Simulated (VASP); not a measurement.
# TaTeS: structure and properties in VASP

Wanted: the relaxed cell of TaTeS and its properties. The steps: relaxing cell and atoms (BLYP), second relaxation, density, ELF and potential (BLYP), bands along the symmetry lines (BLYP), density of states (BLYP), elastic tensor by finite strains (BLYP), volume scan with BLYP and fit for BLYP. The cell is invented: it takes the structure of a Materials Project entry for TaSeS (space group 156 there), with some of its atoms replaced by other elements, volume scaled by an estimate. It may not be a known or stable phase.

Calculated with VASP 6.6.1; BLYP; plane waves and PAW (Ta_pv, Te, S); invented cell.

### Step 1. Starting point

Before any relaxation, the start is as follows. Symmetry: P3m1, No. 156, trigonal system. The conventional cell has a = 3.573 Å, b = 3.573 Å, c = 6.660 Å, α = 90.00°, β = 90.00°, γ = 120.00°. Nearest to Ta lie 3 S at 2.59 Å and 3 Te at 2.72 Å. Nearest to Te lie 3 Ta at 2.72 Å. S has 3 Ta at 2.59 Å nearest. It derives from TaSeS. It takes the structure of a Materials Project entry for TaSeS (space group 156 there), with some of its atoms replaced by other elements, volume scaled by an estimate. Farther neighbours and most contacts between anions are not listed.

### Step 2. Relaxing cell and atoms (BLYP)

Properties are meant for the cell that this level of theory prefers, so cell and atoms are relaxed first (ISIF = 3) until forces and stress are small; EDIFFG sets the threshold. BLYP comes from molecular chemistry and underbinds dense solids.

Contents of INCAR:

```
SYSTEM = TaTeS
PREC = Accurate
ENCUT = 400
EDIFF = 1E-06
NELM = 100
ISMEAR = -1
SIGMA = 0.05
LREAL = .FALSE.
ALGO = Normal
GGA = B5
ALDAX = 1
AGGAX = 1
AGGAC = 1
ALDAC = 0
NBANDS = 17
LORBIT = 11
LWAVE = .FALSE.
LCHARG = .FALSE.
IBRION = 2
NSW = 60
ISIF = 3
EDIFFG = -0.01
```

Contents of POSCAR:

```
TaTeS
1.0
    3.5729720000      0.0000000000      0.0000000000
   -1.7864860000      3.0942840000      0.0000000000
    0.0000000000      0.0000000000      6.6602550000
Ta Te S
1 1 1
Direct
    0.0000000000      0.0000000000      0.0105970000
    0.6666666700      0.3333333300      0.7439080000
    0.3333333300      0.6666666700      0.2454950000
```

Contents of KPOINTS:

```
Automatic mesh
0
Gamma
9 9 4
0 0 0
```

PAW data sets: Ta_pv, Te and S (PBE family, release 64).

Launch:

```console
$ mpirun -np 1 vasp_std
```

Output:

```text
[banner, memory and clock lines left out]
running    1 mpi-ranks, on    1 nodes
[...]
|                                                                             |
|               ----> ADVICE to this user running VASP <----                  |
|                                                                             |
|     You enforced a specific xc type in the INCAR file but a different       |
|     [... a line on the potential file left out ...]
|     I HOPE YOU KNOW WHAT YOU ARE DOING!                                     |
|                                                                             |

 LDA part: xc-table for (Slater(with rela. corr.)+VWN5), standard interpolation
 POSCAR, INCAR and KPOINTS ok, starting setup
[...]
entering main loop
       N       E                     dE             d eps       ncg     rms          rms(c)
DAV:   1     0.122206839750E+03    0.12221E+03   -0.98009E+03  1486   0.961E+02
DAV:   2    -0.141119460758E+02   -0.13632E+03   -0.13412E+03  1939   0.247E+02
DAV:   3    -0.195670725083E+02   -0.54551E+01   -0.53970E+01  1902   0.484E+01
DAV:   4    -0.196421823608E+02   -0.75110E-01   -0.75019E-01  2146   0.597E+00
[...]
DAV:  12    -0.181784633663E+02   -0.24944E-04   -0.56624E-05  1706   0.524E-02    0.174E-02
DAV:  13    -0.181784631843E+02    0.18197E-06   -0.10749E-05  1733   0.225E-02    0.111E-02
DAV:  14    -0.181784633957E+02   -0.21133E-06   -0.12246E-06   859   0.726E-03
   1 F= -.18178463E+02 E0= -.18169125E+02  d E =-.181785E+02
[... from here on, the cycles between the ionic steps are left out ...]
   2 F= -.18288977E+02 E0= -.18277283E+02  d E =-.110514E+00
   6 F= -.18458629E+02 E0= -.18447874E+02  d E =-.663879E-02
  11 F= -.18491754E+02 E0= -.18480393E+02  d E =-.261142E-01
  16 F= -.18504422E+02 E0= -.18493314E+02  d E =-.189494E-02
  21 F= -.18506234E+02 E0= -.18494661E+02  d E =-.204308E-03
  26 F= -.18506654E+02 E0= -.18495204E+02  d E =-.951892E-04
  31 F= -.18506997E+02 E0= -.18495644E+02  d E =-.158651E-03
  36 F= -.18507244E+02 E0= -.18495655E+02  d E =-.236145E-03
  41 F= -.18507300E+02 E0= -.18495711E+02  d E =-.522731E-04
  46 F= -.18507429E+02 E0= -.18495926E+02  d E =-.111633E-03
  51 F= -.18507656E+02 E0= -.18496253E+02  d E =-.102376E-03
  56 F= -.18507834E+02 E0= -.18496280E+02  d E =-.141842E-03
  59 F= -.18507853E+02 E0= -.18496226E+02  d E =-.197295E-04
  60 F= -.18507855E+02 E0= -.18496234E+02  d E =-.210049E-04
[...]
opt :   0.6283  next Energy=   -18.507856 (dE=-0.221E-04)
```

Run time: 11 min. Hardware: 1 MPI rank of Intel Xeon 6975P-C (Granite Rapids), shared host; peak memory 0.21 GiB.

Lines that name or quote the potential files are left out of all logs, and their timing lines are given in words.

From OUTCAR (step 2):

```text
 k-point     1 :       0.0000    0.0000    0.0000
  band No.  band energies     occupation
    ...
      7       0.4531      2.00000
      8       0.4531      2.00000
      9       1.9093      2.00000
     10       4.1425      1.21925
     11       4.1425      1.21924
     12       4.3714      0.03155
     13       4.3714      0.03155
     14       4.6372      0.00016
     15       7.5558      0.00000
     16       7.8337      0.00000
    ...

  Total       -0.0420804     -0.0420803      0.0144514     -0.0000000      0.0000000      0.0000000
  in kB       -0.7452754     -0.7452751      0.2559460     -0.0000000      0.0000000      0.0000000
  external PRESSURE =      -0.4115348 kB  Pullay stress =       0.0000000 kB

 POSITION                                       TOTAL-FORCE (eV/Angst)
 -----------------------------------------------------------------------------------
     -0.00000      0.00000      0.18522        -0.000000      0.000000      0.019256
      1.82829      1.05557      6.06848         0.000000     -0.000000     -0.009329
     -0.00000      2.11113      1.55881         0.000000     -0.000000     -0.009927
 -----------------------------------------------------------------------------------
    total drift:                                0.000004     -0.000000     -0.000149

  FREE ENERGIE OF THE ION-ELECTRON SYSTEM (eV)
  ---------------------------------------------------
  free  energy   TOTEN  =       -18.5078546341 eV

  energy  without entropy=      -18.4846138565  energy(sigma->0) =      -18.49623425

[... 19 further parts left out ...]
[key lines of the parts left out:]
E-fermi :   4.1648
```

CONTCAR:

```
TaTeS
   1.00000000000000
     3.6565898174879785   -0.0000000000000001    0.0000000000000003
    -1.8282949087439893    3.1666991194011960   -0.0000000000000003
    -0.0000000000000001    0.0000000000000000    7.8125031665241034
  Ta              Te              S
     1     1     1
Direct
     0.0000000000000000    0.0000000000000000    0.0237078948873633
     0.6666666699999979    0.3333333300000021    0.7767648062376835
     0.3333333300000021    0.6666666699999979    0.1995272988749464
```

The relaxation used up its NSW steps before forces and stress met EDIFFG.

### Step 3. Second relaxation

A relaxation keeps the plane waves of the cell it began with, so it is repeated from the new cell, on a basis made for it. The mesh changes with the cell too.

INCAR is that of step 2.

Contents of POSCAR:

```
TaTeS
1.0
    3.6565898175      0.0000000000      0.0000000000
   -1.8282949087      3.1666991194      0.0000000000
    0.0000000000      0.0000000000      7.8125031665
Ta Te S
1 1 1
Direct
    0.0000000000      0.0000000000      0.0237078949
    0.6666666700      0.3333333300      0.7767648062
    0.3333333300      0.6666666700      0.1995272989
```

Contents of KPOINTS:

```
Automatic mesh
0
Gamma
8 8 4
0 0 0
```

Launch:

```console
$ mpirun -np 1 vasp_std
```

Output:

```text
[banner, memory and clock lines left out]
running    1 mpi-ranks, on    1 nodes
 distrk:  each k-point on    1 cores,    1 groups
 distr:  one band on    1 cores,    1 groups

 POSCAR found type information on POSCAR TaTeS
 POSCAR found :  3 types and       3 ions
 [... a notice as in an earlier step ...]

 LDA part: xc-table for (Slater(with rela. corr.)+VWN5), standard interpolation
 POSCAR, INCAR and KPOINTS ok, starting setup
 FFT: planning ... GRIDC
 FFT: planning ... GRID_SOFT
 FFT: planning ... GRID
 WAVECAR not read
 entering main loop
       N       E                     dE             d eps       ncg     rms          rms(c)
DAV:   1     0.112005602887E+03    0.11201E+03   -0.93866E+03  1278   0.941E+02
DAV:   2    -0.135112088992E+02   -0.12552E+03   -0.12336E+03  1490   0.230E+02
DAV:   3    -0.199733863484E+02   -0.64622E+01   -0.63491E+01  1624   0.496E+01
DAV:   4    -0.200882321898E+02   -0.11485E+00   -0.11472E+00  1864   0.681E+00
DAV:   5    -0.200888684154E+02   -0.63623E-03   -0.63604E-03  1619   0.497E-01    0.140E+01
DAV:   6    -0.186888340821E+02    0.14000E+01   -0.87478E+00  1406   0.159E+01    0.809E+00
DAV:   7    -0.185391053390E+02    0.14973E+00   -0.16759E+00  1404   0.581E+00    0.416E+00
DAV:   8    -0.185091847553E+02    0.29921E-01   -0.20782E-01  1460   0.279E+00    0.904E-01
DAV:   9    -0.185087530558E+02    0.43170E-03   -0.87061E-03  1530   0.659E-01    0.365E-01
DAV:  10    -0.185086644785E+02    0.88577E-04   -0.14625E-03  1436   0.257E-01    0.143E-01
DAV:  11    -0.185086940978E+02   -0.29619E-04   -0.27214E-04  1590   0.974E-02    0.542E-02
DAV:  12    -0.185087100897E+02   -0.15992E-04   -0.61569E-05  1489   0.507E-02    0.237E-02
DAV:  13    -0.185087103938E+02   -0.30406E-06   -0.63864E-06  1363   0.190E-02
   1 F= -.18508710E+02 E0= -.18493966E+02  d E =-.185087E+02
 curvature:   0.00 expect dE= 0.000E+00 dE for cont linesearch  0.000E+00
 trial: gam= 0.00000 g(F)=  0.999E-03 g(S)=  0.215E-03 ort = 0.000E+00 (trialstep = 0.100E+01)
 search vector abs. value=  0.121E-02
 bond charge predicted
       N       E                     dE             d eps       ncg     rms          rms(c)
DAV:   1    -0.185086693467E+02    0.40743E-04   -0.13920E-01  1194   0.312E+00    0.166E-01
DAV:   2    -0.185093715093E+02   -0.70216E-03   -0.15154E-02  1228   0.914E-01    0.933E-02
DAV:   3    -0.185092951793E+02    0.76330E-04   -0.56238E-04  1535   0.172E-01    0.391E-02
DAV:   4    -0.185092535694E+02    0.41610E-04   -0.11728E-04  1501   0.615E-02    0.188E-02
DAV:   5    -0.185092500913E+02    0.34781E-05   -0.19844E-05  1559   0.247E-02    0.117E-02
DAV:   6    -0.185092494025E+02    0.68888E-06   -0.14900E-06   775   0.774E-03
   2 F= -.18509249E+02 E0= -.18494829E+02  d E =-.539009E-03
[... from here on, the cycles between the ionic steps are left out ...]
   3 F= -.18509255E+02 E0= -.18494810E+02  d E =-.544278E-03
   4 F= -.18509254E+02 E0= -.18494803E+02  d E =-.543933E-03
   5 F= -.18509279E+02 E0= -.18494842E+02  d E =-.244542E-04
   6 F= -.18509280E+02 E0= -.18494848E+02  d E =-.260572E-04
   7 F= -.18509295E+02 E0= -.18494865E+02  d E =-.144035E-04
   8 F= -.18509336E+02 E0= -.18494913E+02  d E =-.555992E-04
   9 F= -.18509411E+02 E0= -.18495003E+02  d E =-.130920E-03
  10 F= -.18509535E+02 E0= -.18495160E+02  d E =-.254820E-03
  11 F= -.18509663E+02 E0= -.18495349E+02  d E =-.382414E-03
  12 F= -.18509699E+02 E0= -.18495379E+02  d E =-.361718E-04
  13 F= -.18509796E+02 E0= -.18495458E+02  d E =-.133634E-03
  14 F= -.18509939E+02 E0= -.18495567E+02  d E =-.276187E-03
  15 F= -.18510036E+02 E0= -.18495595E+02  d E =-.373626E-03
  16 F= -.18510079E+02 E0= -.18495628E+02  d E =-.426164E-04
  17 F= -.18510229E+02 E0= -.18495748E+02  d E =-.192760E-03
  18 F= -.18510455E+02 E0= -.18495917E+02  d E =-.418745E-03
  19 F= -.18510875E+02 E0= -.18496220E+02  d E =-.838173E-03
  20 F= -.18511527E+02 E0= -.18496641E+02  d E =-.149097E-02
  21 F= -.18512048E+02 E0= -.18496689E+02  d E =-.201164E-02
  22 F= -.18512720E+02 E0= -.18497421E+02  d E =-.672073E-03
  23 F= -.18512916E+02 E0= -.18497683E+02  d E =-.867686E-03
  24 F= -.18513217E+02 E0= -.18498110E+02  d E =-.301631E-03
  25 F= -.18513383E+02 E0= -.18498451E+02  d E =-.467384E-03
  26 F= -.18513378E+02 E0= -.18498480E+02  d E =-.462073E-03
  27 F= -.18513382E+02 E0= -.18498468E+02  d E =-.466437E-03
  28 F= -.18513383E+02 E0= -.18498459E+02  d E =-.467317E-03
  29 F= -.18513476E+02 E0= -.18498541E+02  d E =-.927641E-04
  30 F= -.18513448E+02 E0= -.18498497E+02  d E =-.646887E-04
  31 F= -.18513511E+02 E0= -.18498572E+02  d E =-.127841E-03
  32 F= -.18513509E+02 E0= -.18498571E+02  d E =-.125741E-03
 curvature:  -0.84 expect dE=-0.491E-04 dE for cont linesearch -0.451E-07
 trial: gam= 0.16412 g(F)=  0.107E-04 g(S)=  0.478E-04 ort = 0.530E-05 (trialstep = 0.630E+00)
 search vector abs. value=  0.743E-04
 bond charge predicted
       N       E                     dE             d eps       ncg     rms          rms(c)
DAV:   1    -0.185135755293E+02   -0.66668E-04   -0.32204E-03  1224   0.493E-01    0.697E-02
DAV:   2    -0.185135375827E+02    0.37947E-04   -0.23040E-04  1223   0.114E-01    0.228E-02
DAV:   3    -0.185135247201E+02    0.12863E-04   -0.42583E-05  1433   0.363E-02    0.110E-02
DAV:   4    -0.185135235903E+02    0.11298E-05   -0.64596E-06  1489   0.158E-02    0.616E-03
DAV:   5    -0.185135234847E+02    0.10562E-06   -0.70360E-07   615   0.581E-03
  33 F= -.18513523E+02 E0= -.18498590E+02  d E =-.146741E-04
 trial-energy change:   -0.000015  1 .order   -0.000017   -0.000037    0.000002
 step:   0.5905(harm=  0.5905)  dis= 0.00051  next Energy=   -18.513526 (dE=-0.175E-04)
 reached required accuracy - stopping structural energy minimisation
```

Elapsed: 6.7 min, on 1 MPI rank; peak memory 0.2 GiB.

OUTCAR, selected parts (step 3):

```text
  LATTYP: Found a hexagonal cell.
 ALAT       =     3.6565898175
 C/A-ratio  =     2.1365544281

The static configuration has the point symmetry C_3v.

 Found     35 irreducible k-points:

   k-points           NKPTS =     35   k-points in BZ     NKDIM =     35   number of bands    NBANDS=     17

   dimension x,y,z NGX =    24 NGY =   24 NGZ =   54
   dimension x,y,z NGXF=    48 NGYF=   48 NGZF=  108

   ENCUT  =  400.0 eV  29.40 Ry    5.42 a.u.   5.96  5.96 12.74*2*pi/ulx,y,z

   NELECT =      23.0000    total number of electrons

 E-fermi :   3.2789

 k-point     1 :       0.0000    0.0000    0.0000
  band No.  band energies     occupation
    ...
      7      -0.4755      2.00000
      8      -0.4755      2.00000
      9       0.8080      2.00000
     10       3.2448      1.32835
     11       3.2448      1.32834
     12       3.4849      0.03198
     13       3.4849      0.03198
     14       3.8107      0.00005
     15       6.5332      0.00000
     16       6.9523      0.00000
    ...

 k-point     2 :       0.1250    0.0000    0.0000
  band No.  band energies     occupation
    ...
      7      -0.8682      2.00000
      8      -0.4197      2.00000
      9       1.0993      2.00000
     10       1.9117      2.00000
     11       2.5690      2.00000
     12       3.3689      0.28405
     13       4.1661      0.00000
     14       4.3011      0.00000
     15       6.2639      0.00000
     16       6.8072      0.00000
    ...

  Total       -0.0029057     -0.0029057      0.0130292     -0.0000000     -0.0000000      0.0000000
  in kB       -0.0460210     -0.0460210      0.2063601     -0.0000000     -0.0000000      0.0000000
  external PRESSURE =       0.0381061 kB  Pullay stress =       0.0000000 kB

  energy-cutoff  :      400.00
  volume of cell :      101.16
      direct lattice vectors                 reciprocal lattice vectors
     3.655389673 -0.000000000  0.000000000     0.273568645  0.157944958 -0.000000000
    -1.827694837  3.165659765 -0.000000000     0.000000000  0.315889917  0.000000000
     0.000000000 -0.000000000  8.741895716    -0.000000000  0.000000000  0.114391664

 POSITION                                       TOTAL-FORCE (eV/Angst)
 -----------------------------------------------------------------------------------
      0.00000     -0.00000      0.19113         0.000000     -0.000000      0.001216
      1.82769      1.05522      6.99532        -0.000000      0.000000     -0.006427
     -0.00000      2.11044      1.55545         0.000000     -0.000000      0.005211
 -----------------------------------------------------------------------------------
    total drift:                                0.000004     -0.000000     -0.000374

  FREE ENERGIE OF THE ION-ELECTRON SYSTEM (eV)
  ---------------------------------------------------
  free  energy   TOTEN  =       -18.5135234847 eV

  energy  without entropy=      -18.4836572852  energy(sigma->0) =      -18.49859038

 reached required accuracy - stopping structural energy minimisation

 total charge
# of ion       s       p       d       tot
------------------------------------------
    1        0.280   6.139   2.260   8.680
    2        1.400   2.001   0.046   3.447
    3        1.353   2.383   0.000   3.736
--------------------------------------------------
tot          3.033  10.523   2.305  15.862

[... 1 part as in an earlier step ...]

[... 7 further parts left out ...]
```

This run has no spin polarisation. Its electron count is odd, so without a moment it is a metal by construction. The k-mesh is coarse for a metal. The bonds form layers, held to each other by dispersion, which BLYP lacks, so the spacing between them is unreliable. The PAW data sets were made with PBE, which is usual practice but a small mismatch for other functionals. After so large a change of volume the plane waves of the start cell no longer fit, so the final stress carries a basis-set error. The run keeps the 6 symmetry operations of its start, so it cannot find a distortion of lower symmetry.

Step by step (22 of 33):

```csv
step,energy less that of the first step (eV),largest force (eV/Å),pressure (GPa),volume (Å³)
1,0.0000,0.1173,0.00,90.46
3,-0.0005,0.0199,-0.02,90.46
4,-0.0005,0.0186,-0.01,90.46
6,-0.0006,0.0033,0.06,90.42
7,-0.0006,0.0037,0.07,90.43
9,-0.0007,0.0061,0.09,90.56
10,-0.0008,0.0095,0.10,90.73
12,-0.0010,0.0206,0.12,91.13
13,-0.0011,0.0292,0.09,91.29
15,-0.0013,0.0810,-0.18,92.25
16,-0.0014,0.0807,-0.18,92.32
18,-0.0017,0.0843,-0.21,92.94
19,-0.0022,0.0875,-0.25,93.76
21,-0.0033,0.0793,-0.33,98.73
22,-0.0040,0.0596,-0.13,99.38
24,-0.0045,0.0395,0.06,100.46
25,-0.0047,0.0460,0.02,101.05
27,-0.0047,0.0511,0.01,101.10
28,-0.0047,0.0482,0.01,101.07
30,-0.0047,0.0382,-0.10,101.40
31,-0.0048,0.0110,-0.07,101.28
33,-0.0048,0.0064,0.00,101.16
```

```csv
"conventional cell, symmetrised",before,after,change
a (Å),3.657,3.655,-0.0 %
b (Å),3.657,3.655,-0.0 %
c (Å),7.813,8.742,+11.9 %
volume (Å³/atom),30.15,33.72,+11.8 %
```

The atoms that moved most (Å, as changes of fractional coordinates times the final cell):

```csv
atom,dx,dy,dz,length
Te2,0.000,0.000,0.205,0.205
S3,0.000,0.000,-0.189,0.189
Ta1,0.000,0.000,-0.016,0.016
```

Final coordinates:

```xyz
3
Lattice="3.6554 0.0000 0.0000 -1.8277 3.1657 0.0000 0.0000 0.0000 8.7419" Properties=species:S:1:pos:R:3 pbc="T T T"
Ta    0.0000    0.0000    0.1911
Te    1.8277    1.0552    6.9953
S     0.0000    2.1104    1.5554
```

Numbers from this step:

```
electrons                              : 23
bands                                  : 17
irreducible k-points                   : 35
symmetry operations                    : 6
free energy (TOTEN)                    : -18.51 eV
energy at zero smearing                : -18.50 eV
Fermi energy                           : 3.279 eV
pressure                               : 0.003811 GPa
metallic, judged on the points sampled : yes
SCF cycles over all ionic steps        : 207
```

It ends with a largest force of 0.006 eV/Å and a pressure of 0.00 GPa.

(Part 1 of 4 ends here.)

[Lines on the potential files, build, host, timing and source positions are cut from VASP's logs without a mark.]

[Logs are printed without paths, hosts, clocks, repeated set-up lines and the standing remarks that a program may print on its own settings, such as how far it seeks lower states.]

[Hosts, paths, dates, database ids (printed as entryN), source tags and the programs' standing remarks are cut or masked in the printed files.]

[A measured line is paired with the nearest computed mode of its activity, which favours agreement.]

[In band tables of VASP the shares of atoms and orbitals are scaled to a sum of 1 inside the atoms' spheres.]
